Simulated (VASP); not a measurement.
# Ta3NO3 (a cell with a defect) in VASP: relaxation of cell and atoms with PBE

Aim: the relaxation of cell and atoms of Ta3NO3 (a cell with a defect) with PBE.

Everything below comes from runs of VASP 6.6.1. Logs are shortened: lines on timing, memory, paths and dates and some standing lists are left out, and cuts for length are marked.

**1. Starting point**

The cell holds a defect, 7 atoms: a = 4.400 Å, b = 4.400 Å, c = 4.400 Å, α = 90.00°, β = 90.00°, γ = 90.00°.

The cell was built by a generator and needn't be a form met in nature.

**2. Relaxation of cell and atoms, PBE**

Input file INCAR:

```
SYSTEM = Ta3NO3
PREC = Accurate
ENCUT = 600
EDIFF = 1E-6
ISMEAR = 1
SIGMA = 0.2
LREAL = .False.
LASPH = .True.
NELM = 100
ALGO = Fast
ISIF = 3
LWAVE = .False.
LCHARG = .False.
GGA = PE
IBRION = 2
NSW = 40
EDIFFG = -0.02
KPAR = 4
```

Input file KPOINTS:

```
regular mesh
0
Gamma
  10 10 10
  0 0 0
```

Input file POSCAR:

```
Ta3NO3
1.0
    4.4000000000      0.0000000000      0.0000000000
    0.0000000000      4.4000000000      0.0000000000
    0.0000000000      0.0000000000      4.4000000000
Ta N O
3 1 3
Direct
    0.0000000000      0.5000000000      0.5000000000
    0.5000000000      0.0000000000      0.5000000000
    0.5000000000      0.5000000000      0.0000000000
    0.5000000000      0.5000000000      0.5000000000
    0.5000000000      0.0000000000      0.0000000000
    0.0000000000      0.5000000000      0.0000000000
    0.0000000000      0.0000000000      0.5000000000
```

Potentials or basis: VASP PAW PBE potentials, release 64 (Ta_pv, N, O).

On the command line:

```bash
cat potpaw_PBE.64/Ta_pv/POTCAR potpaw_PBE.64/N/POTCAR potpaw_PBE.64/O/POTCAR > POTCAR
mpirun -np 4 vasp_std > vasp.out
```

OUTCAR:

```text
SYSTEM = Ta3NO3
   PREC = Accurate
   ENCUT = 600
   EDIFF = 1E-6
   ISMEAR = 1
   LREAL = .False.
   LASPH = .True.
   NELM = 100
   ISIF = 3
   GGA = PE
   IBRION = 2
   NSW = 40
   EDIFFG = -0.02

 ion  position               nearest neighbor table
   1  0.000  0.500  0.500-   4 2.20   6 2.20   7 2.20   6 2.20   7 2.20   4 2.20   3 3.11   2 3.11
                             2 3.11   2 3.11   3 3.11   3 3.11   3 3.11   2 3.11
   2  0.500  0.000  0.500-   4 2.20   5 2.20   7 2.20   5 2.20   4 2.20   7 2.20   3 3.11   1 3.11
                             3 3.11   1 3.11   3 3.11   1 3.11   3 3.11   1 3.11
   3  0.500  0.500  0.000-   4 2.20   5 2.20   6 2.20   4 2.20   5 2.20   6 2.20   2 3.11   2 3.11
                             2 3.11   1 3.11   2 3.11   1 3.11   1 3.11   1 3.11
   4  0.500  0.500  0.500-   1 2.20   2 2.20   3 2.20   3 2.20   2 2.20   1 2.20
   5  0.500  0.000  0.000-   2 2.20   3 2.20   2 2.20   3 2.20
   6  0.000  0.500  0.000-   1 2.20   3 2.20   1 2.20   3 2.20
   7  0.000  0.000  0.500-   1 2.20   2 2.20   1 2.20   2 2.20

  LATTYP: Found a simple cubic cell.
 ALAT       =     4.4000000000

  Lattice vectors:

 A1 = (   4.4000000000,   0.0000000000,   0.0000000000)
 A2 = (   0.0000000000,   4.4000000000,   0.0000000000)
 A3 = (   0.0000000000,   0.0000000000,   4.4000000000)

Analysis of symmetry for initial positions (statically):
=====================================================================
 Subroutine PRICEL returns:
 Original cell was already a primitive cell.

 Routine SETGRP: Setting up the symmetry group for a
 simple cubic supercell.

 Subroutine GETGRP returns: Found 48 space group operations
 (whereof 48 operations were pure point group operations)
 out of a pool of 48 trial point group operations.

The static configuration has the point symmetry O_h .

Analysis of symmetry for dynamics (positions and initial velocities):
=====================================================================
 Subroutine PRICEL returns:
 Original cell was already a primitive cell.

 Routine SETGRP: Setting up the symmetry group for a
 simple cubic supercell.

 Subroutine GETGRP returns: Found 48 space group operations
 (whereof 48 operations were pure point group operations)
 out of a pool of 48 trial point group operations.

The dynamic configuration has the point symmetry O_h .

 Subroutine INISYM returns: Found 48 space group operations
 (whereof 48 operations are pure point group operations),
 and found     1 'primitive' translations

----------------------------------------------------------------------------------------

                                     Primitive cell

[... 116 lines left out ...]
   EFERMI_NEDOS =   21; number of points for ismear=-14 and -15
   IALGO  =     68    algorithm
   IMIX   =      4    mixing-type and parameters
     AMIX     =   0.40;   BMIX     =  1.00
     AMIX_MAG =   1.60;   BMIX_MAG =  1.00
  volume/ion in A,a.u.               =      12.17        82.12
  Fermi-wavevector in a.u.,A,eV,Ry     =   1.423480  2.689988 27.569438  2.026296
  Thomas-Fermi vector in A             =   2.544073
   LORBIT       =      0    0 simple, 1 ext, 2 COOP (PROOUT), +10 PAW based schemes
   GGA     = PE    functional components
   LHFCALC =     F    Hartree Fock is set to
   AEXX    =    0.0000 exact exchange contribution
   IVDW    =     0    specifies the selected vdW correction
   LEPSILON=     F    determine dielectric tensor
   LRPA    =     F    only Hartree local field effects (RPA)
 conjugate gradient relaxation of ions
 non-spin polarized calculation
 RMM-DIIS sequential band-by-band and
 Methfessel and Paxton  Order N= 1 SIGMA  =   0.20
  energy-cutoff  :      600.00
  volume of cell :       85.18
 maximum number of plane-waves:      2897
 NGX is ok and might be reduce to    36
   NGX = 17   NGY = 17   NGZ = 17

--------------------------------------- Ionic step        1  -------------------------------------------

 number of electron      55.9999988 magnetization

 Free energy of the ion-electron system (eV)
  ---------------------------------------------------
  ext. energy  EPLUGINS =         0.00000000
  ---------------------------------------------------
  free energy    TOTEN  =       -69.84971255 eV

  energy without entropy =      -69.85082835  energy(sigma->0) =      -69.85008448

------------------------ aborting loop because EDIFF is reached ----------------------------------------

  FORCE on cell =-STRESS in cart. coord.  units (eV):
  Direction    XX          YY          ZZ          XY          YZ          ZX
  --------------------------------------------------------------------------------------
  -------------------------------------------------------------------------------------
  Total       -7.8753787     -7.8753787     -7.8753787      0.0000000      0.0000000     -0.0000000
  in kB     -148.1235120   -148.1235120   -148.1235120      0.0000000      0.0000000     -0.0000000
  external PRESSURE =    -148.1235120 kB  Pullay stress =       0.0000000 kB
[... 110 lines left out ...]
--------------------------------------- Ionic step        4  -------------------------------------------

 number of electron      55.9999996 magnetization

 Free energy of the ion-electron system (eV)
  ---------------------------------------------------
  ext. energy  EPLUGINS =         0.00000000
  ---------------------------------------------------
  free energy    TOTEN  =       -70.09581605 eV

  energy without entropy =      -70.09577797  energy(sigma->0) =      -70.09580336

 E-fermi :   7.8663     XC(G=0): -12.3144

 val. band max:        7.8428347403   @ k =   0.5000   0.4000   0.3000
 cond. band min:       7.8761798290   @ k =   0.2000   0.2000   0.1000
 fundamental gap:      0.0333450886
 Fermi energy:         7.8663452444

 k-point     1 :       0.0000    0.0000    0.0000
  band No.  band energies     occupation
      1     -28.8950      2.00000
      2     -28.8950      2.00000
      3     -28.8950      2.00000
      4     -28.5582      2.00000
      5     -28.5582      2.00000
      6     -28.5582      2.00000
[... 853 lines left out ...]
     32       9.3982     -0.00000
     33       9.4787     -0.00000

 [... further k-points ...]

------------------------ aborting loop because EDIFF is reached ----------------------------------------

  FORCE on cell =-STRESS in cart. coord.  units (eV):
  Direction    XX          YY          ZZ          XY          YZ          ZX
  --------------------------------------------------------------------------------------
  -------------------------------------------------------------------------------------
  Total       -0.0263940     -0.0263940     -0.0263940      0.0000000      0.0000000     -0.0000000
  in kB       -0.5274726     -0.5274726     -0.5274726      0.0000000      0.0000000     -0.0000000
  external PRESSURE =      -0.5274726 kB  Pullay stress =       0.0000000 kB
[... 22 lines left out ...]
  FREE ENERGIE OF THE ION-ELECTRON SYSTEM (eV)
  ---------------------------------------------------
  free  energy   TOTEN  =       -70.0958160547 eV

  energy  without entropy=      -70.0957779682  energy(sigma->0) =      -70.09580336

 reached required accuracy - stopping structural energy minimisation
```

It took 5.8 min on 4 MPI ranks of Intel Xeon Platinum 8175M at 2.50GHz (Skylake/Cascade Lake), shared host; peak memory 0.33 GiB.

What came out:

```
Free energy                            : -70.0958 eV
Relaxed volume                         : 11.45 Å³/atom
Relaxed cell                           : a = 4.312 Å, b = 4.312 Å, c = 4.312 Å, α = 90.00°, β = 90.00°, γ = 90.00°
Space group after relaxing (to 0.05 Å) : Pm-3m (No. 221)
Energy gained by relaxing              : 35.2 meV/atom
Ionic steps                            : 4
Pressure after relaxing                : -0.1 GPa
Band gap on the k mesh                 : none (metal or under the smearing width)
```

Step by step:
| step | energy change (eV) | largest force (eV/Å) | pressure (GPa) | volume (Å³) |
| --- | --- | --- | --- | --- |
| 1 | 0.0000 | 0.0000 | -14.81 | 85.18 |
| 2 | 0.6235 | 0.0000 | 37.98 | 72.05 |
| 3 | -0.2458 | 0.0000 | -0.57 | 80.31 |
| 4 | -0.2461 | 0.0000 | -0.05 | 80.17 |

Final structure:
```cif
data_structure
_symmetry_space_group_name_H-M 'P 1'
_symmetry_Int_Tables_number 1
_cell_length_a 4.3119
_cell_length_b 4.3119
_cell_length_c 4.3119
_cell_angle_alpha 90.000
_cell_angle_beta 90.000
_cell_angle_gamma 90.000
_cell_volume 80.17
loop_
_atom_site_label
_atom_site_type_symbol
_atom_site_fract_x
_atom_site_fract_y
_atom_site_fract_z
_atom_site_occupancy
Ta1 Ta 0.00000 0.50000 0.50000 1
Ta2 Ta 0.50000 0.00000 0.50000 1
Ta3 Ta 0.50000 0.50000 0.00000 1
N1 N 0.50000 0.50000 0.50000 1
O1 O 0.50000 0.00000 0.00000 1
O2 O 0.00000 0.50000 0.00000 1
O3 O 0.00000 0.00000 0.50000 1
```

Levels at points of the mesh, in eV from the Fermi level:
| k point | band 25 | band 26 | band 27 | band 28 | band 29 | band 30 | band 31 | band 32 |
| --- | --- | --- | --- | --- | --- | --- | --- | --- |
| (0.00, 0.00, 0.00) | -4.91 | -4.68 | -4.68 | -4.68 | -0.17 | -0.17 | -0.17 | 0.42 |
| (0.50, 0.00, 0.00) | -5.69 | -4.28 | -1.09 | -0.66 | -0.66 | 0.58 | 0.58 | 1.09 |
| (0.50, 0.50, 0.00) | -4.76 | -0.20 | -0.20 | 0.37 | 0.43 | 0.77 | 1.00 | 1.37 |
| (0.50, 0.50, 0.50) | -5.19 | 1.42 | 1.64 | 1.64 | 1.64 | 1.65 | 1.65 | 1.65 |

The run has no spin-orbit coupling, so splittings on Ta are missing.
